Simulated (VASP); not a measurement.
A 71-atom supercell of ZnO (wurtzite) holds O vacancy in charge state -1. It is relaxed twice with PBE, with the total moment held at 1 and at 3 μB, and each energy is then computed at the fixed PBE geometry. The energies are HSE06 screened hybrid, VASP's PBE PAW potentials (set 64) (plane waves; VASP 6.6.1) values and carry that method's errors. Numerical set-up: PREC = Normal, LREAL = Auto, ISYM = 0, NELECT = 643.0, EDIFF = 1E-5, 400 eV cut-off, 1×1×1 Γ-centred mesh, Gaussian smearing of 0.050 eV, potentials Zn O.

The cell is charged, with a uniform compensating background. The supercell is sampled at Γ alone, which is coarse: total energies, pressure and levels can be off, and energies of states with electrons in the conduction band depend strongly on the cell's size.

**Question.** Which spin state lies lower, and by how much?

**Answer.** The state with 1 μB lies lower, by 2.88 eV. Its unpaired electron is spread over the cell in a conduction-band-like state, not bound tightly at the vacancy. The state with 3 μB has to put a second electron of the same spin into the next conduction level. At Γ in this small cell that level lies far higher (4.20 eV, against 2.17 eV for the filled one, in the 1 μB state), so much of the 2.88 eV comes from the cell's size and isn't a property of an isolated vacancy.

The cell is a supercell with a defect, built from ZnO (wurtzite). The cell's shape and the atomic positions come from PBE relaxations.
